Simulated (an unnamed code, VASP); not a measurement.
# GaAs (GaAs(110)) in two plane-wave programs, part 2 of 3

Wanted: the spread between two codes on one cell, functional and k mesh.  The structure shown is the end of the VASP relaxation below.

VASP 6.6.1 and the unnamed code.

So far: Starting point; VASP: relaxation, PBE.

### 3. The unnamed code: single point, PBE

Level of this step: the unnamed code beside VASP: Kohn-Sham DFT, plane waves, PBE (unnamed code).

The unnamed code runs on its default PAW (the set named soft_2) files.

The same cell, functional, mesh and smearing now go to the unnamed code, which takes its cutoff from its data sets.

File input.yaml:

```yaml
crystal:
  lattice:
    - [4.19565678, 0.0, 0.0]
    - [0.0, 5.93355472, 0.0]
    - [0.0, 0.0, 32.08326044]
  atoms:
    - { symbol: Ga, position: [0.0, 0.0611296, 0.26457863] }
    - { symbol: Ga, position: [0.5, 0.48796408, 0.30963993] }
    - { symbol: Ga, position: [0.0, 0.99294445, 0.37504244] }
    - { symbol: Ga, position: [0.5, 0.49294599, 0.43703334] }
    - { symbol: Ga, position: [0.0, 0.99504918, 0.5] }
    - { symbol: Ga, position: [0.5, 0.49294599, 0.56296666] }
    - { symbol: Ga, position: [0.0, 0.99294445, 0.62495756] }
    - { symbol: Ga, position: [0.5, 0.48796408, 0.69036007] }
    - { symbol: Ga, position: [0.0, 0.0611296, 0.73542137] }
    - { symbol: As, position: [0.0, 0.73278421, 0.31210104] }
    - { symbol: As, position: [0.5, 0.26091934, 0.24337015] }
    - { symbol: As, position: [0.0, 0.73822458, 0.43761589] }
    - { symbol: As, position: [0.5, 0.24070096, 0.37404137] }
    - { symbol: As, position: [0.0, 0.73822458, 0.56238411] }
    - { symbol: As, position: [0.5, 0.23972439, 0.5] }
    - { symbol: As, position: [0.0, 0.73278421, 0.68789896] }
    - { symbol: As, position: [0.5, 0.24070096, 0.62595863] }
    - { symbol: As, position: [0.5, 0.26091934, 0.75662985] }
hamiltonian:
  xc: pbe
  pseudopotentials: { kind: paw }
kpoints:
  mp_grid: { grid: [6, 4, 1] }
scf:
  occupations: { method: gaussian, width: 0.03 }
  n_extra_bands: 8
efield:
  axis: 3
  dipole_correction: true
  ramp_width: 0.04
output:
  forces: true
  eigenvalues: true
  write_density: true
  write_potential: true
  elf: true
  volumetric_format: npy
```

Command:

```
$ dft run input.yaml --threads 8 --pin off --max-ram 18432MiB --backend cpu --events-out ev --progress --plain --runs-dir out
```

Numbers of over 12 decimals in the logs are rounded to 6 here.

The program printed:

```text
scf.n_extra_bands = 8 over 126 filled bands (N_el = 252.0): the run solves 134 bands
Engine: dft, aarch64-unknown-linux-gnu
Pseudopotentials: kind: paw
Pseudopotential: Ga, paw, valence charge 13, recommended cutoff 420 eV (normal), Ga.paw
Pseudopotential: As, paw, valence charge 15, recommended cutoff 420 eV (normal), As.paw
Functional definition: PBE
  parameter kappa = 0.804
  parameter beta = 0.066725
  exchange = pbe_x(kappa = kappa, mu = beta*pi^2/3)
  correlation = pbe_c(beta = beta)
Crystal: 18 atoms, lattice volume = 798.718 Å³
Basis set: ecut = 420 eV, 15463 PW (Γ), exchange–correlation on 60×80×432 points (8 copies of the dense FFT grid, shifted against one another)
Bands: 134, of which v1, the nominal top of the filled ones, is band 126 counted from 1 (125 counted from 0)
Symmetry: 2 space group operations
k-points: 12 of 24 (time reversal used)
Non-local potential: Ga, projectors of the file, l = 0: 2, l = 1: 2, l = 2: 3, l = 3: 1
Non-local potential: As, projectors of the file, l = 0: 2, l = 1: 2, l = 2: 3, l = 3: 1
PAW form: soft (Blöchl's): semilocal exchange-correlation on the pseudo side does not see the compensation charge
PAW one-centre angular grid: Ga, 590 points (default); XC on 64 Gauss nodes
PAW one-centre angular grid: As, 590 points (default); XC on 64 Gauss nodes
Initial density: superposition of atomic densities (neutral atoms: chi_scale 0, normalization atom), corrected by the library's trained network
Initial wavefunctions: pseudopotential atomic-orbital guess
Functional: x = pbe(κ = 0.804, μ = 0.219515), c = pbe(β = 0.066725)
SCF iter   1: F=—  HF=-77756.660678 eV  |F-HF|=—  |Δ(HF+E_count)|=         —  Δρ=1.65e-3  dr2=1.43e-1  ethr=1.77e-3  p=0.000 e·Å  D=1.95e-13 V/Å  ΔV_dip=-0.00 eV  dr2_dipole=3.21e-9  V_vac-E_F(+/−)=4.69/4.69 eV  ⟨swp⟩=6.4  Hψ=6079  notcnv=0  defer=1
efield: sawtooth ramp at fractional position 0.9800 (placed from the atoms, in the widest stretch of the axis that holds none; the zero of the levels goes with the place), width 0.0400; the density the first Hamiltonian is built on has a dipole p = 0.000 e·Å; the dipole correction subtracts the counter field D = 1.95e-13 V/Å, which shifts the + side's vacuum level by -0.00 eV against the − side's; the planar-averaged density in the ramp window peaks in size at 7.1e-6 e/Å³
preconditioner: auto → Resta (q_TF=auto, 2.251 Å⁻¹)  ε∞=2.9  [insulator: Δε(μ)=0.393 eV  Ē_g=12.286 eV  σ=0.030 eV  W_gap=1.00  n_scr=164 (ndim 8)  ℏωp=16.7 eV  f_vac=0.438  D(μ)=0.00/eV (n_scr^D=0)  ε∞_Penn≈2.9  vacuum switching on, ρ_ref=1.1e-2 e/Å³]
SCF iter   2: F=—  HF=-77756.649980 eV  |F-HF|=—  |Δ(HF+E_count)|=   1.07e-2  Δρ=1.08e-3  dr2=1.26e-1  ethr=5.69e-5  p=-0.000 e·Å  D=-7.82e-6 V/Å  ΔV_dip=0.00 eV  dr2_dipole=1.79e-8  V_vac-E_F(+/−)=4.98/4.98 eV  ⟨swp⟩=3.7  Hψ=3056  notcnv=0  defer=25
SCF iter   3: F=—  HF=-77756.638333 eV  |F-HF|=—  |Δ(HF+E_count)|=   1.16e-2  Δρ=6.21e-4  dr2=4.82e-3  ethr=5.00e-5  p=0.000 e·Å  D=8.95e-7 V/Å  ΔV_dip=-0.00 eV  dr2_dipole=1.46e-9  V_vac-E_F(+/−)=4.83/4.83 eV  ⟨swp⟩=2.7  Hψ=1868  notcnv=0  defer=25
SCF iter   4: F=—  HF=-77756.639520 eV  |F-HF|=—  |Δ(HF+E_count)|=   1.19e-3  Δρ=2.96e-4  dr2=6.80e-4  ethr=1.91e-6  p=-0.000 e·Å  D=-1.10e-5 V/Å  ΔV_dip=0.00 eV  dr2_dipole=7.75e-8  V_vac-E_F(+/−)=4.83/4.83 eV  ⟨swp⟩=2.0  Hψ=2677  notcnv=0  defer=25
SCF iter   5: F=—  HF=-77756.639178 eV  |F-HF|=—  |Δ(HF+E_count)|=   3.42e-4  Δρ=1.12e-4  dr2=1.22e-4  ethr=2.70e-7  p=0.000 e·Å  D=1.26e-5 V/Å  ΔV_dip=-0.00 eV  dr2_dipole=8.34e-8  V_vac-E_F(+/−)=4.82/4.82 eV  ⟨swp⟩=2.0  Hψ=2615  notcnv=0  defer=25
SCF iter   6: F=—  HF=-77756.639262 eV  |F-HF|=—  |Δ(HF+E_count)|=   8.36e-5  Δρ=5.40e-5  dr2=2.68e-5  ethr=4.84e-8  p=-0.000 e·Å  D=-1.05e-4 V/Å  ΔV_dip=0.00 eV  dr2_dipole=5.82e-6  V_vac-E_F(+/−)=4.82/4.82 eV  ⟨swp⟩=2.0  Hψ=3095  notcnv=0  defer=25
SCF iter   7: F=—  HF=-77756.639262 eV  |F-HF|=—  |Δ(HF+E_count)|=   4.29e-7  Δρ=2.15e-5  dr2=3.92e-5  ethr=1.06e-8  p=0.001 e·Å  D=2.57e-4 V/Å  ΔV_dip=-0.01 eV  dr2_dipole=3.48e-5  V_vac-E_F(+/−)=4.82/4.83 eV  ⟨swp⟩=2.0  Hψ=3120  notcnv=0  defer=25
SCF iter   8: F=—  HF=-77756.639259 eV  |F-HF|=—  |Δ(HF+E_count)|=   2.49e-6  Δρ=1.12e-5  dr2=1.24e-5  ethr=1.06e-8  p=-0.001 e·Å  D=-1.47e-4 V/Å  ΔV_dip=0.00 eV  dr2_dipole=1.12e-5  V_vac-E_F(+/−)=4.82/4.82 eV  ⟨swp⟩=2.0  Hψ=1810  notcnv=0  defer=25
SCF iter   9: F=—  HF=-77756.639258 eV  |F-HF|=—  |Δ(HF+E_count)|=   1.23e-6  Δρ=5.56e-6  dr2=1.26e-6  ethr=4.90e-9  p=-0.000 e·Å  D=-4.46e-5 V/Å  ΔV_dip=0.00 eV  dr2_dipole=1.05e-6  V_vac-E_F(+/−)=4.82/4.82 eV  ⟨swp⟩=2.0  Hψ=1748  notcnv=0  defer=25
SCF iter  10: F=—  HF=-77756.639258 eV  |F-HF|=—  |Δ(HF+E_count)|=   1.80e-7  Δρ=1.95e-6  dr2=1.44e-7  ethr=5.00e-10  p=-0.000 e·Å  D=-1.06e-5 V/Å  ΔV_dip=0.00 eV  dr2_dipole=5.43e-8  V_vac-E_F(+/−)=4.82/4.82 eV  ⟨swp⟩=2.0  Hψ=2256  notcnv=0  defer=25
SCF iter  11: F=-77756.639258 eV  HF=-77756.639258 eV  |F-HF|=1.39e-8  |Δ(HF+E_count)|=   3.43e-9  Δρ=7.68e-7  dr2=2.55e-8  ethr=3.97e-11  p=-0.000 e·Å  D=-6.06e-7 V/Å  ΔV_dip=0.00 eV  dr2_dipole=2.53e-10  V_vac-E_F(+/−)=4.82/4.82 eV  ⟨swp⟩=13.4  Hψ=11772  notcnv=0
SCF 1 converged in 11 iterations: F = -77756.639258 eV  dr2 = 2.55e-8
  greatest PAW one-centre occupation: 0.999 electrons in one spin orbital (limit 2), on the As atom at site 10 (counted from 0), in its partial waves of l = 2
WARN: The output density's exchange-correlation potential varies sharply where the density is thin. Do not read a vacuum level from v_tot or v_xc, or from such a field of the output density. On a cell that repeats whose density bears no net charge and no dipole along the vacuum's axis use v_es (v_loc + v_h of the components); under efield.dipole_correction with no amplitude use v_es + v_field, which holds any externa [...]
SCF converged after 11 iterations
Free energy (F): -77756.639258 eV
Harris-Foulkes:  -77756.639258 eV  (|F-HF|=1.39e-8)
Internal energy: -77756.639258 eV  (E = F + TS)
E sigma→0 (E₀):  -77756.639258 eV
Fermi energy:    1.846550 eV
Dipole field:    D = 0.000010 V/Å  (p = 0.000045 e·Å, saw-weighted, corrected)
Work function:   Φ+ = 4.8208 eV   Φ− = 4.8211 eV
Levels:          The Fermi level and band energies are counted from a zero that moves with the ramp; work functions are not
--- Per-component energies (eV) ---
  E_band       = -4382.015828
  E_kinetic    = 1948.520375
  E_local      = -277677.438550  (includes V_loc(G=0)·N_el)
  E_nonlocal   = -2215.109491
  E_hartree    = 138197.016617
  E_xc         = -1323.051853
  E_vxc        = -1218.893104  (∫ρ·V_xc dr)
  E_paw        = -34415.952341  (= ΣΔE_a)
  E_vpaw       = -1613.064447  (= ΣTr[D̂ρ^β])
  E_aug_tail   = -0.000828  (compensation charges beyond the density's cutoff)
  E_efield     = 0.000000  (sawtooth field / dipole correction)
  E_vefield    = 0.000000  (∫n·V_field dr)
  E_ewald      = 97729.376812
  E_smearing   = -0.000000  (= −TS)
  E_closure    = -0.000000  (closes the sum)
  Σ components = -77756.639258   (vs F -77756.639258, Δ=0.00e0)
--- Forces (eV/Å), atoms counted from 1 ---
  atom   1  Ga     0.00000000     0.01410417     0.01067930
  atom   2  Ga    -0.00000000    -0.00065757    -0.00383447
  atom   3  Ga     0.00000000     0.00776230     0.02066313
  atom   4  Ga     0.00000000    -0.02121154    -0.00596345
  atom   5  Ga     0.00000000    -0.01420968     0.00000578
  atom   6  Ga     0.00000000    -0.02120813     0.00597315
  atom   7  Ga    -0.00000000     0.00776647    -0.02065729
  atom   8  Ga    -0.00000000    -0.00065422     0.00383720
  atom   9  Ga    -0.00000000     0.01410533    -0.01067786
  atom  10  As    -0.00000000    -0.00042403     0.00381919
  atom  11  As     0.00000000    -0.00930872     0.05779548
  atom  12  As    -0.00000000     0.02235042    -0.02271350
  atom  13  As     0.00000000    -0.01221309     0.01385688
  atom  14  As     0.00000000     0.02234954     0.02270370
  atom  15  As     0.00000000     0.01340121    -0.00000584
  atom  16  As    -0.00000000    -0.00042524    -0.00382117
  atom  17  As    -0.00000000    -0.01221495    -0.01386207
  atom  18  As    -0.00000000    -0.00930896    -0.05779491
  max |Σ_I F_I| component: 3.32e-6 eV/Å
--- Band table (eV; the first three rows and the last of 12) ---
  k-point 0: bands = [... 122 lower, 1.4591, 1.5195, 1.5215, 1.6057, 2.0874, 2.8532, 3.0898, 3.1746, ... 4 higher]
  k-point 1: bands = [... 122 lower, 1.0696, 1.0857, 1.2424, 1.3409, 2.7379, 2.8123, 3.0444, 3.0511, ... 4 higher]
  k-point 2: bands = [... 122 lower, 0.6497, 0.7004, 0.8813, 0.9109, 2.4465, 2.4971, 2.7846, 2.9914, ... 4 higher]
  k-point 11: bands = [... 122 lower, 0.5043, 0.6751, 0.9400, 1.1515, 2.5970, 3.1812, 3.2108, 4.0823, ... 4 higher]
```

Wall time 52 s (8 threads of Arm Neoverse N1, shared host); peak memory 4.2 GiB.

In the SCF lines HF is the Harris–Foulkes energy and dr2 the Hartree energy of the density residual, in eV; the loop may stop once dr2 is under the threshold and the program's other checks hold. Hψ counts applications of the Hamiltonian.

### 4. Differences

Known differences besides the PAW data sets themselves: the data sets hold 252 valence electrons in the unnamed code (default PAW (the set named soft_2) files) and 72 in VASP; the cutoff is 420 eV in the unnamed code and 320 eV in VASP (PREC = Normal, projectors in real space); VASP leaves aspherical gradient terms in its spheres out (LASPH is not set), the unnamed code keeps them. Total energies have different zeros and are not compared.

Compared:

```csv
quantity,unnamed code,VASP,difference
gap on the k mesh (eV),0.482,0.509,-0.028
```

At this near-relaxed geometry the largest component of a force difference is 52 meV/Å.

### 5. Further runs

The difference is large enough to ask for its cause, so further runs change the set-up of one program at a time, as the table lists.

| run | r.m.s. force difference (meV/Å) |
| --- | --- |
| as above | 13 |
| norm-conserving potentials (cutoff 1143 eV) | 12 |

The further unnamed-code run took 3.2 min on 8 threads of Arm Neoverse N1, shared host.

### 6. VASP: band structure, PBE

The same path points are solved in both programs, so levels can be compared one by one.

File INCAR:

```
SYSTEM = GaAs
PREC = Normal
ENCUT = 320
EDIFF = 1E-06
NELM = 120
ISMEAR = 0
SIGMA = 0.03
LREAL = Auto
ALGO = Fast
GGA = PE
NBANDS = 54
LORBIT = 11
LWAVE = .FALSE.
LCHARG = .TRUE.
KPAR = 2
IDIPOL = 3
LDIPOL = .TRUE.
DIPOL = 0.5 0.5 0.5
LVHAR = .TRUE.
LVACPOTAV = .TRUE.
NEDOS = 1500
```

File POSCAR:

```
GaAs
1.0
    4.1956567765      0.0000000000      0.0000000000
    0.0000000000      5.9335547164      0.0000000000
    0.0000000000      0.0000000000     32.0832604436
Ga As
9 9
Direct
    0.0000000000      0.0611296027      0.2645786332
    0.5000000000      0.4879640829      0.3096399276
    0.0000000000      0.9929444524      0.3750424411
    0.5000000000      0.4929459869      0.4370333410
    0.0000000000      0.9950491819      0.5000000000
    0.5000000000      0.4929459869      0.5629666590
    0.0000000000      0.9929444524      0.6249575589
    0.5000000000      0.4879640829      0.6903600724
    0.0000000000      0.0611296027      0.7354213668
    0.0000000000      0.7327842050      0.3121010363
    0.5000000000      0.2609193447      0.2433701542
    0.0000000000      0.7382245782      0.4376158893
    0.5000000000      0.2407009616      0.3740413672
    0.0000000000      0.7382245782      0.5623841107
    0.5000000000      0.2397243896      0.5000000000
    0.0000000000      0.7327842050      0.6878989637
    0.5000000000      0.2407009616      0.6259586328
    0.5000000000      0.2609193447      0.7566298458
```

File KPOINTS:

```
Automatic mesh
0
Gamma
6 4 1
0 0 0
```

File KPOINTS_OPT:

```
Line mode
14
Line-mode
Reciprocal
  0.00000000   0.00000000   0.00000000 GAMMA
  0.50000000   0.00000000   0.00000000 X

  0.50000000   0.00000000   0.00000000 X
  0.50000000   0.50000000   0.00000000 S

  0.50000000   0.50000000   0.00000000 S
  0.00000000   0.50000000   0.00000000 Y

  0.00000000   0.50000000   0.00000000 Y
  0.00000000   0.00000000   0.00000000 GAMMA

  0.00000000   0.00000000   0.00000000 GAMMA
  0.50000000   0.50000000   0.00000000 S
```

Potentials, in the order of the species: Ga and As (PBE family, release 64).

Command:

```
$ mpirun -np 4 vasp_std
```

The program printed:

```text
[banner, memory and clock lines left out]
running    4 mpi-ranks, on    1 nodes
[...]
LDA part: xc-table for (Slater+PW92), standard interpolation
 POSCAR, INCAR and KPOINTS ok, starting setup
[...]
entering main loop
       N       E                     dE             d eps       ncg     rms          rms(c)
DAV:   1     0.298948337789E+03    0.29895E+03   -0.18265E+04  1296   0.682E+02
DAV:   2    -0.371377634481E+02   -0.33609E+03   -0.32398E+03  1774   0.146E+02
DAV:   3    -0.728217061865E+02   -0.35684E+02   -0.35249E+02  1554   0.499E+01
DAV:   4    -0.741691128795E+02   -0.13474E+01   -0.13435E+01  1680   0.110E+01
[...]
RMM:  21    -0.725162636644E+02   -0.88580E-05   -0.57157E-07  1092   0.147E-03    0.560E-04
RMM:  22    -0.725162647198E+02   -0.10553E-05   -0.54878E-08   530   0.657E-04    0.257E-04
RMM:  23    -0.725162653057E+02   -0.58597E-06   -0.34539E-08   504   0.699E-04
|                                                                             |
[...]
|     workfunction values.                                                    |
|                                                                             |

   1 F= -.72516265E+02 E0= -.72516265E+02  d E =-.138453E-11
 Start KPOINTS_OPT (optional k-point list driver)
k-point batch [1-12\70]
       N       E                     dE             ncg
DAV:   1    -0.715053891294E+03   -0.71679E+04     1296
DAV:   2    -0.465352304061E+04   -0.39385E+04     1748
DAV:   3    -0.508257506498E+04   -0.42905E+03     1584
DAV:   4    -0.509817650534E+04   -0.15601E+02     1698
[...]
DAV:   8    -0.509866856940E+04   -0.32582E-04     1594
DAV:   9    -0.509866857106E+04   -0.16612E-05     1264
DAV:  10    -0.509866857122E+04   -0.16142E-06     1008
[...]
k-point batch [61-70\70]
       N       E                     dE             ncg
DAV:   1    -0.528601291201E+03   -0.12265E+05     1080
DAV:   2    -0.375909304928E+04   -0.32305E+04     1466
DAV:   3    -0.409382260368E+04   -0.33473E+03     1336
DAV:   4    -0.410551027903E+04   -0.11688E+02     1408
[...]
DAV:   8    -0.410588732391E+04   -0.45661E-04     1440
DAV:   9    -0.410588732646E+04   -0.25484E-05     1200
DAV:  10    -0.410588732668E+04   -0.22451E-06      976
```

[end of part 2 of 3]

[Lines on the potential files, build, host, timing and source positions are cut from VASP's logs without a mark.]

[Logs are printed without paths, hosts, clocks, repeated set-up lines and the standing remarks that a program may print on its own settings, such as how far it seeks lower states.]

[Hosts, paths, dates, database ids (printed as entryN), source tags and the programs' standing remarks are cut or masked in the printed files.]
